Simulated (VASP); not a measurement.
VASP runs on KCdF3 (space group Pm-3m) share one base input (PBEsol GGA, plane waves, VASP's PBE PAW potentials (set 64)) and change the settings named in each case.

INCAR:
```
SYSTEM  =  KCdF3
PREC  =  Accurate; ENCUT  =  400; LREAL  =  .FALSE.
LASPH  =  .TRUE.
EDIFF  =  1E-6; NELM  =  100; ALGO  =  Normal
LMAXMIX  =  4
ISMEAR  =  -1; SIGMA  =  0.05
GGA  =  PS
ISIF  =  2
LWAVE  =  .FALSE.; LCHARG  =  .FALSE.
```

File POSCAR:
```
KCdF3
1
    4.3820900000     0.0000000000     0.0000000000
    0.0000000000     4.3820900000     0.0000000000
    0.0000000000     0.0000000000     4.3820900000
K Cd F
1 1 3
Direct
  0.0000000000   0.0000000000   0.0000000000
  0.5000000000   0.5000000000   0.5000000000
  0.0000000000   0.5000000000   0.5000000000
  0.5000000000   0.0000000000   0.5000000000
  0.5000000000   0.5000000000   0.0000000000
```

### KPOINTS
```
Automatic
0
Gamma
6 6 6
```

POTCAR, in this order: K_sv Cd F (PBE.64 set). Program: vasp_std.

```csv
change,E(σ→0) (eV/atom),pressure (GPa),gap on the mesh (eV)
base run,-4.0385,-6.09,2.95
"GGA removed, POTCAR K_sv Cd F (LDA.64 set)",-4.3391,[?],[?]
"GGA_COMPAT = .FALSE., LNONCOLLINEAR = .TRUE., LSORBIT = .TRUE., MAGMOM = 0.0 0.0 0.0 0.0 0.0 0.0 0.0 0.0 0.0 0.0 0.0 0.0 0.0 0.0 0.0, program vasp_ncl",-4.0442,[?],[?]
KPOINTS 2×2×2 Γ-centred mesh,-4.0386,-6.20,2.95
```

Task: Some entries are withheld; supply them.

Result: 
- GGA removed, POTCAR K_sv Cd F (LDA.64 set), pressure (GPa): -9.52
- GGA removed, POTCAR K_sv Cd F (LDA.64 set), gap on the mesh (eV): 2.81
- GGA_COMPAT = .FALSE., LNONCOLLINEAR = .TRUE., LSORBIT = .TRUE., MAGMOM = 0.0 0.0 0.0 0.0 0.0 0.0 0.0 0.0 0.0 0.0 0.0 0.0 0.0 0.0 0.0, program vasp_ncl, pressure (GPa): -6.12
- GGA_COMPAT = .FALSE., LNONCOLLINEAR = .TRUE., LSORBIT = .TRUE., MAGMOM = 0.0 0.0 0.0 0.0 0.0 0.0 0.0 0.0 0.0 0.0 0.0 0.0 0.0 0.0 0.0, program vasp_ncl, gap on the mesh (eV): 2.94

Energies of different potentials or functionals have different zeros.  At 400 eV the pressure can carry a Pulay error.

Left out are runs that ran out of time, are held back, or changed the cell or the kind of run, fixed moments of cells without a moment, rows past the twelfth, gaps on odd meshes, pressures of charged cells and columns that move by less than the noise.

The structure comes from a computed database's KCdF3 entry (Pm-3m); how it stands against other phases isn't given here. The cell was not relaxed at this level.
